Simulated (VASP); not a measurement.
BN (space group R3m): the band gap from VASP (plane waves, PAW) at several levels of theory. Gaps are without spin-orbit coupling. Each level names its cell: its own relaxed one, PBE's, or the starting one. A gap is the smallest over the k-mesh and a band path; hybrids may have named points in place of the path, and GW has the mesh alone. mBJ is a potential without an energy functional, so only the levels count.

| level | band gap (eV) |
|---|---|
| LDA (own cell) | 3.94 |
| PBEsol (own cell) | 4.13 |
| r2SCAN (starting cell) | 4.78 |
| mBJ (TB09) (PBE cell) | 6.27 |

The cell of the LDA (own cell) run:

```xyz
2
Lattice="1.2453 0.7190 3.2150 -1.2453 0.7190 3.2150 0.0000 -1.4380 3.2150" Properties=species:S:1:pos:R:3 pbc="T T T"
B      0.0000     0.0000     9.6426
N      0.0000     0.0000     3.2087
```

Only levels that ran to the end are used. Left out are those held back, those with too coarse a band path, GW runs whose mesh misses a band edge, hybrids' fits of cells that aren't cubic and levels without matching references; a question may draw on a part of the rest.

The structure comes from a computed database's BN entry (R3m); how it stands against other phases isn't given here. It is a layered crystal, and the cells differ mostly in the spacing of the layers: 3.22 Å for LDA, 3.40 Å for PBEsol, 3.37 Å for the starting cell and 3.86 Å for PBE, which lacks dispersion and holds the layers too far apart. The differences between the gaps therefore mix the level with the cell.
